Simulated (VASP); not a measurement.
Calculation: HSE06 screened hybrid, VASP's PBE PAW potentials (set 64) (plane waves; VASP 6.6.1).

A VASP calculation is set up with these files.

File POSCAR:
```
NaZn35O36
1
    4.9323206973    -8.5430314063     0.0000000000
    4.9323206973     8.5430314063     0.0000000000
    0.0000000000     0.0000000000    10.5847754337
Zn O Na
35 36 1
Direct
  0.2223066069   0.1113305107   0.2512807093
  0.1105581311   0.2212453193   0.0005184415
  0.2224211714   0.1114400289   0.7500889638
  0.1101890610   0.2227406725   0.4999129101
  0.2209672191   0.4438265642   0.2501088767
  0.1104956875   0.5559305920   0.0005032572
  0.2224726925   0.4446298502   0.7518999242
  0.1100835521   0.5541041830   0.4999385655
  0.2224045247   0.7776031843   0.2513093775
  0.1111384053   0.8888816066   0.0013111821
  0.2225142352   0.7776520594   0.7501142988
  0.1111639211   0.8887694309   0.5011176611
  0.5552612612   0.1109369655   0.2518580835
  0.4441042074   0.2213512722   0.0006658230
  0.5560870164   0.1114272704   0.7502253460
  0.4456972091   0.2229781011   0.5000142624
  0.5558717150   0.4439269586   0.2504274408
  0.4445257396   0.5556368673   0.9982082024
  0.5554659303   0.4445986463   0.7518262234
  0.5560319699   0.7786029798   0.2505425657
  0.4441521122   0.8894101726   0.0008239771
  0.5555529548   0.7776060780   0.7518106905
  0.4459430847   0.8892804735   0.5000960720
  0.8890273260   0.1109329197   0.2519256798
  0.7777898322   0.2222477325   0.0013221011
  0.8888261858   0.1115122713   0.7501304760
  0.7777486841   0.2221570887   0.4988371255
  0.8890195585   0.4447925562   0.2518624298
  0.7786528081   0.5558873176   0.0007090929
  0.8887447391   0.4440856708   0.7500061572
  0.7763108021   0.5541813912   0.4999952011
  0.8886744949   0.7776750989   0.2512931970
  0.7787166621   0.8894585036   0.0007400185
  0.8886581470   0.7775922136   0.7502589463
  0.7766609418   0.8889353173   0.5002227116
  0.2218406969   0.1104998989   0.4407645444
  0.1101916082   0.2200433050   0.1887307662
  0.2219286070   0.1103977742   0.9395218610
  0.1108208218   0.2218101302   0.6906288684
  0.2011192355   0.4339227429   0.4335715678
  0.1101918880   0.5567856045   0.1886849900
  0.2197726882   0.4431993779   0.9429435006
  0.1107961796   0.5557109548   0.6906589672
  0.2220770099   0.7779929571   0.4408122914
  0.1111459945   0.8888758773   0.1904199363
  0.2219854746   0.7781584442   0.9395560624
  0.1111646739   0.8888803157   0.6906549648
  0.5554100497   0.1109892926   0.4402683487
  0.4431317567   0.2201069686   0.1888673584
  0.5562030804   0.1114370364   0.9395642708
  0.4444210802   0.2217847733   0.6907172257
  0.5649929918   0.4343384794   0.4338664880
  0.4442546137   0.5554970514   0.1892281439
  0.5567891339   0.4432285369   0.9429117432
  0.4444586270   0.5555996471   0.7104251918
  0.5653769263   0.7973055124   0.4340056861
  0.4432849269   0.8896533307   0.1889441169
  0.5568993318   0.7803035170   0.9428825110
  0.4445385998   0.8893993844   0.6907662466
  0.8884926218   0.1105805804   0.4403136173
  0.7777954998   0.2222604219   0.1903422642
  0.8885629938   0.1114527379   0.9394825024
  0.7777870208   0.2222487062   0.6894614324
  0.8883591937   0.4444337918   0.4402370173
  0.7797214887   0.5567961203   0.1888815103
  0.8885132012   0.4437793266   0.9394105167
  0.7782252019   0.5557255070   0.6907211310
  0.8894590258   0.7780231852   0.4407997296
  0.7798494364   0.8897130356   0.1888952513
  0.8896215457   0.7780989071   0.9396399796
  0.7783770926   0.8893446723   0.6908384890
  0.4431730914   0.5548582262   0.5003269160
```

INCAR:
```
SYSTEM=NaZn35O36
PREC=Normal; ENCUT=400; LREAL=Auto
LASPH=.TRUE.; ISYM=0; NELECT=645.0
EDIFF=1E-5; NELM=50; NELMIN=4
ALGO=Normal; LMAXMIX=4
ISMEAR=0; SIGMA=0.05
GGA=PE; LHFCALC=.TRUE.; AEXX=0.25
HFSCREEN=0.2; PRECFOCK=Fast
ISPIN=2; MAGMOM=72*0.0139; NUPDOWN=1
ISIF=0
LWAVE=.FALSE.; LCHARG=.FALSE.; LORBIT=10
```

**KPOINTS**
```
Automatic mesh
0
gamma
  1 1 1
```

POTCAR, in this order: Zn O Na_pv (PBE.64 set). Program: vasp_gam. Read from the step before: WAVECAR.

What VASP printed:

### OSZICAR
```
       N       E                     dE             d eps       ncg     rms          rms(c)
DAV:   1    -0.405361558879E+03   -0.40536E+03   -0.23041E+01  1902   0.424E+01    0.102E+01
DAV:   2    -0.405204083146E+03    0.15748E+00   -0.11374E+01  1875   0.141E+01    0.342E+00
DAV:   3    -0.405235733102E+03   -0.31650E-01   -0.92935E-01  2067   0.412E+00    0.192E+00
DAV:   4    -0.405239420321E+03   -0.36872E-02   -0.14212E-01  1770   0.101E+00    0.111E+00
DAV:   5    -0.405234809729E+03    0.46106E-02   -0.70315E-03  1959   0.422E-01    0.655E-01
DAV:   6    -0.405232914922E+03    0.18948E-02   -0.13972E-03  2004   0.182E-01    0.388E-01
DAV:   7    -0.405232394521E+03    0.52040E-03   -0.97668E-04  1833   0.789E-02    0.232E-01
DAV:   8    -0.405232221408E+03    0.17311E-03   -0.11766E-04  1464   0.386E-02    0.135E-01
DAV:   9    -0.405232160427E+03    0.60980E-04   -0.74068E-05  1761   0.229E-02    0.800E-02
DAV:  10    -0.405232136805E+03    0.23622E-04   -0.90005E-06  1059   0.229E-02    0.476E-02
DAV:  11    -0.405232127239E+03    0.95659E-05   -0.15510E-05   951   0.115E-02
   1 F= -.40523213E+03 E0= -.40523213E+03  d E =-.208679E-14  mag=     1.0000
```

File OUTCAR:
```
------------------------ aborting loop because EDIFF is reached ----------------------------------------
  volume of cell :      892.02
      direct lattice vectors                 reciprocal lattice vectors
     4.932320697 -8.543031406  0.000000000     0.101372159 -0.058527234  0.000000000
     4.932320697  8.543031406  0.000000000     0.101372159  0.058527234  0.000000000
     0.000000000  0.000000000 10.584775434     0.000000000  0.000000000  0.094475316
  FREE ENERGIE OF THE ION-ELECTRON SYSTEM (eV)
  ---------------------------------------------------
  free  energy   TOTEN  =      -405.2321272393 eV

  energy  without entropy=     -405.2321272393  energy(sigma->0) =     -405.23212724

  exchange ACFDT corr.  =         0.00000000  see jH, gK, PRB 81, 115126

 total charge

# of ion       s       p       d       tot
------------------------------------------
    1        0.420   0.454   9.925  10.799
    2        0.422   0.459   9.928  10.809
    3        0.421   0.455   9.926  10.802
    4        0.426   0.470   9.931  10.826
    5        0.422   0.458   9.927  10.807
    6        0.422   0.459   9.927  10.808
    7        0.423   0.462   9.928  10.814
    8        0.426   0.469   9.930  10.826
    9        0.420   0.453   9.925  10.798
   10        0.421   0.454   9.925  10.800
   11        0.421   0.455   9.926  10.802
   12        0.421   0.456   9.927  10.803
   13        0.419   0.452   9.925  10.796
   14        0.422   0.459   9.927  10.808
   15        0.421   0.456   9.926  10.803
   16        0.426   0.469   9.931  10.826
   17        0.422   0.458   9.927  10.807
   18        0.414   0.442   9.923  10.778
   19        0.423   0.463   9.928  10.814
   20        0.422   0.458   9.927  10.807
   21        0.422   0.459   9.927  10.808
   22        0.423   0.463   9.928  10.814
   23        0.426   0.469   9.930  10.826
   24        0.419   0.452   9.925  10.796
   25        0.420   0.453   9.925  10.799
   26        0.421   0.456   9.926  10.803
   27        0.418   0.452   9.925  10.795
   28        0.419   0.452   9.925  10.796
   29        0.422   0.459   9.927  10.808
   30        0.421   0.456   9.926  10.803
   31        0.426   0.469   9.930  10.826
   32        0.420   0.453   9.925  10.799
   33        0.422   0.459   9.927  10.808
   34        0.421   0.455   9.926  10.802
   35        0.426   0.470   9.931  10.827
   36        1.577   3.496   0.000   5.073
   37        1.577   3.499   0.000   5.077
   38        1.578   3.498   0.000   5.075
   39        1.577   3.496   0.000   5.074
   40        1.575   3.520   0.000   5.095
   41        1.577   3.499   0.000   5.077
   42        1.578   3.500   0.000   5.078
   43        1.577   3.497   0.000   5.074
   44        1.577   3.496   0.000   5.073
   45        1.578   3.497   0.000   5.075
   46        1.578   3.498   0.000   5.075
   47        1.578   3.498   0.000   5.076
   48        1.577   3.504   0.000   5.082
   49        1.577   3.499   0.000   5.077
   50        1.578   3.498   0.000   5.076
   51        1.577   3.497   0.000   5.074
   52        1.575   3.520   0.000   5.095
   53        1.577   3.490   0.000   5.067
   54        1.578   3.500   0.000   5.078
   55        1.574   3.517   0.000   5.091
   56        1.575   3.520   0.000   5.095
   57        1.577   3.499   0.000   5.077
   58        1.578   3.500   0.000   5.078
   59        1.577   3.497   0.000   5.074
   60        1.578   3.505   0.000   5.082
   61        1.577   3.496   0.000   5.073
   62        1.578   3.498   0.000   5.076
   63        1.577   3.498   0.000   5.075
   64        1.577   3.504   0.000   5.082
   65        1.577   3.499   0.000   5.076
   66        1.578   3.498   0.000   5.076
   67        1.577   3.497   0.000   5.074
   68        1.577   3.496   0.000   5.073
   69        1.577   3.499   0.000   5.077
   70        1.578   3.498   0.000   5.076
   71        1.577   3.497   0.000   5.074
   72        0.079   6.026   0.000   6.106
--------------------------------------------------
tot         71.616 148.086 347.445 567.147

 magnetization (x)

# of ion       s       p       d       tot
------------------------------------------
    1        0.010   0.000  -0.001   0.010
    2        0.010   0.000  -0.001   0.009
    3        0.010   0.000  -0.001   0.010
    4        0.008   0.000  -0.000   0.008
    5        0.009   0.000  -0.000   0.009
    6        0.010   0.000  -0.001   0.009
    7        0.009   0.000  -0.001   0.009
    8        0.008   0.000  -0.000   0.008
    9        0.010   0.000  -0.001   0.010
   10        0.010   0.000  -0.001   0.010
   11        0.010   0.000  -0.001   0.010
   12        0.009   0.000  -0.001   0.009
   13        0.010   0.000  -0.001   0.010
...
```
(Selected blocks of OUTCAR.)

The cell is charged, with a uniform compensating background. The supercell is sampled at Γ alone, which is coarse: total energies, pressure and levels can be off, energies of defects by several tenths of an eV.

The cell is a supercell with a defect, built from ZnO (wurtzite): Na_Zn, charge -2. Na_Zn is a single acceptor, filled at charge -1. The further electron sits in the conduction band of ZnO, spread over the whole cell (the small, even moments on all Zn sites), so this is not a localised charge state of the defect. The cell's shape comes from a PBE relaxation.
